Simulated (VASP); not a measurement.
## MoSeS: relaxation of cell and atoms with LDA

MoSeS, a slab with vacuum:

```
CELL_PARAMETERS angstrom
3.43942 0.00000 0.00000
-1.71971 2.97862 0.00000
0.00000 0.00000 21.22900
ATOMIC_POSITIONS crystal
Mo 0.00000 0.00000 0.50000
S 0.33333 0.66667 0.57605
Se 0.33333 0.66667 0.42395
```

The cell was built by a generator and needn't be a form met in nature.

* Program: VASP 6.6.1
* Task: relaxation of cell and atoms
* Functional: LDA
* Potentials or basis: VASP PAW LDA potentials, release 64 (Mo_sv, S, Se)
* Cutoff: 600 eV
* k mesh: 12 × 12 × 1
* Occupations: gaussian, width 0.03 eV
* Spin: collinear spin, ferromagnetic start
* Starting moments: [1.0, 0.0, 0.0] μB
* Further INCAR settings: ALGO = Normal; EDIFF = 1e-06; AMIX = 0.2; BMIX = 0.0001; IBRION = 2; EDIFFG = -0.01; NSW = 90; ISIF = 3

```
Relaxed volume                                        : 62.16 Å³/atom
Relaxed cell                                          : a = 3.185 Å, b = 3.185 Å, c = 21.229 Å, α = 90.00°, β = 90.00°, γ = 120.00°
Space group after relaxing (to 0.05 Å)                : P3m1 (No. 156)
Energy gained by relaxing                             : 236.6 meV/atom
Ionic steps                                           : 12
Largest force after relaxing                          : 0.007 eV/Å
Band gap on the k mesh                                : 1.75 eV, direct
Net moment                                            : 0.00 μB per cell
Valence electrons inside the program's atomic spheres : Mo 12.53; S 3.70; Se 3.90
```

Forces in eV/Å, atoms in the order of the input:
```
Mo   0.000  0.000  0.002
S    0.000  0.000  0.005
Se   0.000  0.000 -0.007
```

Step by step:
```csv
step,energy change (eV),largest force (eV/Å),pressure (GPa),volume (Å³)
1,0.0000,2.2510,-4.65,217.49
2,-0.1798,3.5393,7.46,169.47
3,-0.6952,0.5579,0.23,189.18
4,-0.6954,0.5830,0.35,188.63
5,-0.7057,0.3475,0.00,187.82
6,-0.7057,0.3081,0.03,187.88
7,-0.7098,0.0573,-0.09,186.60
8,-0.7098,0.0292,-0.05,186.70
9,-0.7098,0.0175,-0.06,186.74
10,-0.7099,0.0228,0.03,186.25
11,-0.7099,0.0112,0.02,186.40
12,-0.7099,0.0069,0.00,186.47
```

Final structure:
```
CELL_PARAMETERS angstrom
3.18476 0.00000 0.00000
-1.59238 2.75808 0.00000
0.00000 0.00000 21.22900
ATOMIC_POSITIONS crystal
Mo 0.00000 0.00000 0.50276
S 0.33333 0.66667 0.57425
Se 0.33333 0.66667 0.42299
```

Levels at points of the mesh, in eV from the valence-band top:
Spin up:
| k point | band 9 | band 10 | band 11 | band 12 | band 13 | band 14 | band 15 | band 16 | band 17 | band 18 |
| --- | --- | --- | --- | --- | --- | --- | --- | --- | --- | --- |
| (0.00, 0.00, 0.00) | -2.48 | -2.01 | -1.15 | -1.15 | -0.09 | 3.02 | 3.02 | 3.40 | 3.40 | 5.05 |
| (0.50, 0.00, 0.00) | -4.00 | -3.02 | -1.92 | -0.62 | -0.62 | 2.30 | 2.70 | 3.83 | 4.44 | 5.92 |
Spin down:
| k point | band 9 | band 10 | band 11 | band 12 | band 13 | band 14 | band 15 | band 16 | band 17 | band 18 |
| --- | --- | --- | --- | --- | --- | --- | --- | --- | --- | --- |
| (0.00, 0.00, 0.00) | -2.48 | -2.01 | -1.15 | -1.15 | -0.09 | 3.02 | 3.02 | 3.40 | 3.40 | 5.05 |
| (0.50, 0.00, 0.00) | -4.00 | -3.02 | -1.92 | -0.62 | -0.62 | 2.30 | 2.70 | 3.83 | 4.44 | 5.92 |

It took 17 min on 1 thread of Intel(R) Xeon(R) Platinum 8559C (Emerald Rapids), on a shared host, peak memory 0.43 GiB.

A hybrid or GW would open this gap; LDA tends to underestimate it.
